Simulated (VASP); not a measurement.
VASP runs on KBr (space group Fm-3m) share one base input (PBE GGA, plane waves, VASP's PBE PAW potentials (set 64)) and change the settings named in each case.

### KPOINTS
```
Automatic
0
gamma
 9 9 9
```

**INCAR**
```
SYSTEM = KBr
PREC = Accurate; ENCUT = 300; LREAL = F
LASPH = T
EDIFF = 1E-6; NELM = 100; ALGO = Normal
LMAXMIX = 4
ISMEAR = 0; SIGMA = 0.01
GGA = PE
ISIF = 2
LWAVE = F; LCHARG = F
```

### POSCAR
```
KBr
1
    0.0000000000     3.2988230000     3.2988230000
    3.2988230000     0.0000000000     3.2988230000
    3.2988230000     3.2988230000     0.0000000000
K Br
1 1
Direct
  0.0000000000   0.0000000000   0.0000000000
  0.5000000000   0.5000000000   0.5000000000
```

POTCAR, in this order: K_sv Br (PBE.64 set). Program: vasp_std.

```json
[
 {"change": "base run", "E (eV/atom)": "-3.1069", "P (GPa)": "0.64", "gap on the mesh (eV)": "4.44"},
 {"change": "ENCUT = 120", "E (eV/atom)": "-2.5686", "P (GPa)": "-55.70", "gap on the mesh (eV)": "4.39"},
 {"change": "ENCUT = 150", "E (eV/atom)": "-3.0801", "P (GPa)": "-17.17", "gap on the mesh (eV)": "4.53"},
 {"change": "ENCUT = 180", "E (eV/atom)": "-3.1223", "P (GPa)": "-3.79", "gap on the mesh (eV)": "4.48"},
 {"change": "ENCUT = 210", "E (eV/atom)": "-3.1102", "P (GPa)": "-0.23", "gap on the mesh (eV)": "4.44"},
 {"change": "ENCUT = 240", "E (eV/atom)": "-3.1071", "P (GPa)": "0.55", "gap on the mesh (eV)": "4.44"},
 {"change": "ENCUT = 270", "E (eV/atom)": "-3.1066", "P (GPa)": "0.63", "gap on the mesh (eV)": "4.44"},
 {"change": "ENCUT = 345", "E (eV/atom)": "-3.1070", "P (GPa)": "0.71", "gap on the mesh (eV)": "4.44"},
 {"change": "ENCUT = 390", "E (eV/atom)": "-3.1072", "P (GPa)": "0.75", "gap on the mesh (eV)": "4.44"},
 {"change": "ENCUT = 450", "E (eV/atom)": "-3.1072", "P (GPa)": "0.77", "gap on the mesh (eV)": "4.44"},
 {"change": "ENCUT = 525", "E (eV/atom)": "-3.1074", "P (GPa)": "0.78", "gap on the mesh (eV)": "4.44"},
 {"change": "ENCUT = 600", "E (eV/atom)": "-3.1074", "P (GPa)": "0.79", "gap on the mesh (eV)": "4.44"},
 {"change": "KPOINTS 1×1×1 Γ-centred mesh", "E (eV/atom)": "-1.4938", "P (GPa)": "12.91", "gap on the mesh (eV)": "-"}
]
```
 Energies of different potentials or functionals have different zeros.

The structure comes from a computed database's KBr entry; how it stands against other phases isn't given here. The cell was not relaxed at this level.
